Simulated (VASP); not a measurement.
```
CaZn2P2
1.0
    4.01543     0.00000     0.00000
   -2.00772     3.47746     0.00000
    0.00000     0.00000     6.81288
Ca Zn P
1 2 2
Direct
  0.00000   0.00000   0.00000
  0.33333   0.66667   0.63328
  0.66667   0.33333   0.36672
  0.66667   0.33333   0.73625
  0.33333   0.66667   0.26375
```

The base run (VASP): PBE GGA, plane waves, VASP's PBE PAW potentials (set 64). Settings: 400 eV cut-off, 6×6×3 Γ-centred mesh, Gaussian smearing of 0.050 eV, ALGO = Normal, potentials Ca_sv Zn P.

One setting is varied; ΔE counts from the base run. The base run took about 20 core-seconds. Costs are core time on shared hosts, one run each; read them as rough ratios.

```json
[
 {"setting": "base run", "cost over the base run": "reference", "electronic steps": "14", "ΔE (meV/atom)": "0.0"},
 {"setting": "ALGO = Conjugate", "cost over the base run": "within a factor of 2", "electronic steps": "22", "ΔE (meV/atom)": "0.0"},
 {"setting": "ALGO = All", "cost over the base run": "within a factor of 2", "electronic steps": "22", "ΔE (meV/atom)": "0.0"},
 {"setting": "ALGO = Fast", "cost over the base run": "within a factor of 2", "electronic steps": "22", "ΔE (meV/atom)": "0.0"},
 {"setting": "ALGO = VeryFast", "cost over the base run": "about 3 times", "electronic steps": "42", "ΔE (meV/atom)": "0.0"}
]
```

Left out are runs that failed, have no time on record or changed the cell.

The structure comes from a computed database's CaZn2P2 entry (P-3m1); how it stands against other phases isn't given here. The cell was not relaxed at this level.
